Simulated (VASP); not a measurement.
All values below come from r2SCAN meta-GGA, VASP's PBE PAW potentials (set 64) (plane waves; VASP 6.6.1).

VASP input:

File POSCAR:
```
Nd
1
    0.0000000000     2.6104268326     2.6104268326
    2.6104268326     0.0000000000     2.6104268326
    2.6104268326     2.6104268326    -0.0000000000
Nd
1
Direct
  0.0000000000   0.0000000000   0.0000000000
```

**INCAR**
```
! general
SYSTEM  = Nd
PREC    = Accurate
ENCUT   = 400
LREAL   = .FALSE.   ! projection in real space or not
LASPH   = .TRUE.   ! aspherical one-centre terms

! electronic loop
EDIFF   = 1E-6
NELM    = 100
ALGO    = Normal
LMAXMIX = 6
LMIXTAU = .TRUE.

! smearing
ISMEAR  = 1   ! Methfessel-Paxton
SIGMA   = 0.1   ! width (eV)

! functional
METAGGA = R2SCAN

! ions
IBRION  = 2
NSW     = 60   ! most ionic steps
ISIF    = 3
EDIFFG  = -0.01   ! ionic stop

! output
LWAVE   = .FALSE.
LCHARG  = .FALSE.
```

KPOINTS:
```
Automatic mesh
0
G
11 11 11
0 0 0
```

POTCAR, in this order: Nd_3 (PBE.64 set). Program: vasp_std.

The resulting files:

**OSZICAR**
```
       N       E                     dE             d eps       ncg     rms          rms(c)
DAV:   1     0.287535972028E+02    0.28754E+02   -0.48621E+03  1016   0.914E+02
DAV:   2    -0.316131204506E+02   -0.60367E+02   -0.59420E+02  1113   0.210E+02
DAV:   3    -0.332010844057E+02   -0.15880E+01   -0.15747E+01  1455   0.315E+01
DAV:   4    -0.332502605775E+02   -0.49176E-01   -0.49134E-01  1343   0.422E+00
DAV:   5    -0.332510956333E+02   -0.83506E-03   -0.83484E-03  1488   0.427E-01    0.302E+00
DAV:   6    -0.290017202232E+02    0.42494E+01   -0.13726E+00  1362   0.961E+00    0.229E+00
DAV:   7    -0.294549719876E+02   -0.45325E+00   -0.21056E-01  1080   0.443E+00    0.155E+00
DAV:   8    -0.290640403462E+02    0.39093E+00   -0.42735E-01  1286   0.578E+00    0.402E-01
DAV:   9    -0.293983693580E+02   -0.33433E+00   -0.41721E-01  1157   0.476E+00    0.167E-01
DAV:  10    -0.294027798833E+02   -0.44105E-02   -0.10754E-02  1116   0.118E+00    0.913E-02
DAV:  11    -0.294006618055E+02    0.21181E-02   -0.65665E-03  1061   0.864E-01    0.800E-02
DAV:  12    -0.294000509207E+02    0.61088E-03   -0.17726E-03  1095   0.441E-01    0.358E-02
DAV:  13    -0.294002511091E+02   -0.20019E-03   -0.50497E-04  1062   0.209E-01    0.292E-02
DAV:  14    -0.294002557972E+02   -0.46880E-05   -0.59870E-06  1651   0.162E-02    0.309E-02
DAV:  15    -0.294001471945E+02    0.10860E-03   -0.80692E-05  1038   0.961E-02    0.194E-02
DAV:  16    -0.294001141751E+02    0.33019E-04   -0.28822E-05  1043   0.568E-02    0.895E-03
DAV:  17    -0.294001162057E+02   -0.20306E-05   -0.10292E-06   831   0.128E-02    0.543E-03
DAV:  18    -0.294001133957E+02    0.28100E-05   -0.89170E-07   660   0.101E-02    0.206E-03
DAV:  19    -0.294001144233E+02   -0.10276E-05   -0.29666E-07   541   0.599E-03    0.622E-04
DAV:  20    -0.294001135912E+02    0.83212E-06   -0.11848E-07   543   0.326E-03
   1 F= -.29400114E+02 E0= -.29400499E+02  d E =-.294001E+02
```

**OUTCAR**
```
------------------------ aborting loop because EDIFF is reached ----------------------------------------
  FORCE on cell =-STRESS in cart. coord.  units (eV):
  Direction    XX          YY          ZZ          XY          YZ          ZX
  --------------------------------------------------------------------------------------
  Total       -0.0009351     -0.0009351     -0.0009351      0.0000000     -0.0000000     -0.0000000
  in kB       -0.0421137     -0.0421137     -0.0421137      0.0000000     -0.0000000     -0.0000000
  external PRESSURE =      -0.0421137 kB  Pullay stress =       0.0000000 kB
  volume of cell :       35.58
      direct lattice vectors                 reciprocal lattice vectors
     0.000000000  2.610426833  2.610426833    -0.191539557  0.191539557  0.191539557
     2.610426833  0.000000000  2.610426833     0.191539557 -0.191539557  0.191539557
     2.610426833  2.610426833  0.000000000     0.191539557  0.191539557 -0.191539557
 POSITION                                       TOTAL-FORCE (eV/Angst)
 -----------------------------------------------------------------------------------
      0.00000      0.00000      0.00000         0.000000      0.000000      0.000000
 -----------------------------------------------------------------------------------
    total drift:                                0.000000     -0.000000     -0.000000
  FREE ENERGIE OF THE ION-ELECTRON SYSTEM (eV)
  ---------------------------------------------------
  free  energy   TOTEN  =       -29.4001135912 eV

  energy  without entropy=      -29.4012707086  energy(sigma->0) =      -29.40049930

 reached required accuracy - stopping structural energy minimisation
```
(Selected blocks of OUTCAR.)

**OUTCAR**
```
 val. band max:        3.3475431943   @ k =   0.3636   0.1818   0.0000

 cond. band min:       3.4323248192   @ k =  -0.2727   0.2727   0.0909


 Fermi energy:         3.3734832848

 k-point     1 :       0.0000    0.0000    0.0000
  band No.  band energies     occupation
      1     -35.7764      2.00000
      2     -15.9527      2.00000
      3     -15.9527      2.00000
      4     -15.9527      2.00000
      5      -0.6937      2.00000
      6       5.0568     -0.00000
      7       5.0568     -0.00000
      8       5.0568     -0.00000
      9       7.4545      0.00000

 k-point     2 :       0.0909    0.0000    0.0000
  band No.  band energies     occupation
      1     -35.7666      2.00000
      2     -16.0431      2.00000
      3     -15.9634      2.00000
      4     -15.9634      2.00000
      5      -0.4523      2.00000
      6       4.8043     -0.00000
      7       5.1683     -0.00000
      8       5.1683     -0.00000
      9       7.3145      0.00000

 k-point     3 :       0.1818    0.0000    0.0000
  band No.  band energies     occupation
      1     -35.7402      2.00000
      2     -16.2779      2.00000
      3     -15.9917      2.00000
      4     -15.9917      2.00000
      5       0.1855      2.00000
      6       4.3238     -0.00000
      7       5.3626     -0.00000
      8       5.3626     -0.00000
      9       7.1642      0.00000

 k-point     4 :       0.2727    0.0000    0.0000
  band No.  band energies     occupation
      1     -35.7053      2.00000
      2     -16.5703      2.00000
      3     -16.0283      2.00000
      4     -16.0283      2.00000
      5       0.9283      2.00000
      6       4.1021     -0.00000
      7       5.2965     -0.00000
      8       5.2965     -0.00000
      9       7.5323      0.00000

 k-point     5 :       0.3636    0.0000    0.0000
  band No.  band energies     occupation
      1     -35.6729      2.00000
      2     -16.8260      2.00000
      3     -16.0615      2.00000
...
```

The 4f electrons are frozen in the core of the lanthanide potential, so 4f levels and their magnetism are missing. This is a metal: the "val. band max" and "cond. band min" lines give only the mesh levels on either side of the Fermi energy, not a gap.

The structure was generated: Nd was put into the fcc type (Fm-3m), which need not be its known phase. It was relaxed first. The start is the result of an earlier pass.
